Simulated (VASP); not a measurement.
Set up this calculation in VASP 6.6.1, as the native input.

| Property | Result |
| --- | --- |
| Task | single point |
| Functional | PBE |
| Dispersion | D3(BJ) |
| Potentials or basis | VASP PAW PBE potentials, release 64 (Al, P, Cl) |
| Cutoff | 520 eV |
| k mesh | 9 × 9 × 1 |
| Occupations | gaussian, width 0.02 eV |
| Spin | no spin polarisation |
| Dipole correction | yes |
| Further INCAR settings | ALGO = Normal; EDIFF = 1e-06; NBANDS = 19 |

The structure of AlPCl2 lies in POSCAR:

```
AlPCl2
1.0
    3.9298793619      0.0000000000      0.0000000000
   -1.9649396809      3.4033753613      0.0000000000
    0.0000000000      0.0000000000     33.9600000000
Al P Cl
1 1 2
Direct
    0.3333333333      0.6666666667      0.4832835651
    0.6666666667      0.3333333333      0.4606817159
    0.3333333333      0.6666666667      0.5450496190
    0.6666666667      0.3333333333      0.3996776795
```

The cell was built by a generator and needn't be a form met in nature.

These files were run (other wordings do the same):

INCAR

```
SYSTEM = AlPCl2
ALGO = Normal
DIPOL = 0.5 0.5 0.472
EDIFF = 1E-6
ENCUT = 520
GGA = PE
IDIPOL = 3
ISIF = 2
ISMEAR = 0
IVDW = 12
LASPH = .TRUE.
LCHARG = .TRUE.
LDIPOL = .TRUE.
LELF = .TRUE.
LREAL = .FALSE.
LVACPOTAV = .TRUE.
LVHAR = .TRUE.
LWAVE = .FALSE.
NBANDS = 19
NELM = 100
PREC = Accurate
SIGMA = 0.02
```

KPOINTS

```
k-points
0
G
  9 9 1
  0 0 0
```

Potentials or basis: VASP PAW PBE potentials, release 64 (Al, P, Cl).

Run with:

```bash
$ cat potpaw_PBE.64/Al/POTCAR potpaw_PBE.64/P/POTCAR potpaw_PBE.64/Cl/POTCAR > POTCAR
$ mpirun -np 1 vasp_std > vasp.out
```

Results of the run:

| Item | Value |
| --- | --- |
| Largest force | 0.100 eV/Å |
| Band gap on the k mesh | 1.90 eV, direct |
| Dispersion energy per atom | -0.168 eV |
| Ionisation potential of the upper face | 7.16 eV |

It took 120 s on 1 thread of AMD EPYC 9R45 96-Core Processor (Zen 5) (shared host), peak memory 0.55 GiB.
